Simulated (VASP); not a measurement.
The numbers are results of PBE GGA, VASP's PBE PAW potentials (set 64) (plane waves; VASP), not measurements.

The input files of a VASP run:

INCAR:
```
ALGO = Normal
EDIFF = 1E-6
ENCUT = 400
GGA = PE
ISIF = 2
ISMEAR = 1
KGAMMA = T
KSPACING = 0.6
LASPH = T
LCHARG = F
LREAL = F
LWAVE = F
NELM = 100
PREC = Accurate
SIGMA = 0.1
SYSTEM = K
```

File POSCAR:
```
K
1
   -2.6928000000     2.6928000000     2.6928000000
    2.6928000000    -2.6928000000     2.6928000000
    2.6928000000     2.6928000000    -2.6928000000
K
1
Direct
  0.0000000000   0.0000000000   0.0000000000
```

POTCAR, in this order: K_sv (PBE.64 set). Program: vasp_std.

Gaps are read on the run's mesh, which can miss a band edge.

Question: What does the run give for the energy per atom (σ→0), band gap (on the k-mesh)?

Answer: 
```yaml
energy per atom (σ→0): -1.131 eV/atom
band gap (on the k-mesh): none (metal, semimetal or under 0.01 eV)
```

OSZICAR:
```
...
DAV:   5    -0.113124411195E+01   -0.19432E-04   -0.19432E-04    88   0.906E-02    0.170E+00
DAV:   6    -0.113141578680E+01   -0.17167E-03   -0.12954E-03   104   0.263E-01    0.106E+00
DAV:   7    -0.113177845494E+01   -0.36267E-03   -0.26314E-03    96   0.370E-01    0.500E-02
DAV:   8    -0.113183517667E+01   -0.56722E-04   -0.10278E-04   112   0.133E-01    0.191E-02
DAV:   9    -0.113185086384E+01   -0.15687E-04   -0.12741E-05    88   0.351E-02    0.826E-03
DAV:  10    -0.113184968758E+01    0.11763E-05   -0.36153E-06   104   0.183E-02    0.105E-03
DAV:  11    -0.113184961717E+01    0.70412E-07   -0.18099E-08    56   0.137E-03
   1 F= -.11318496E+01 E0= -.11314118E+01  d E =-.131333E-02
```

The compound is K in the bcc structure. The cell was not relaxed at this level. The run is one of a series of settings (KGAMMA = .TRUE., KSPACING = 0.6, KPOINTS file removed against the base run), some of them coarse on purpose. Here the spacing gives a 3×3×3 k-mesh, which is too coarse for a converged energy of a metal.
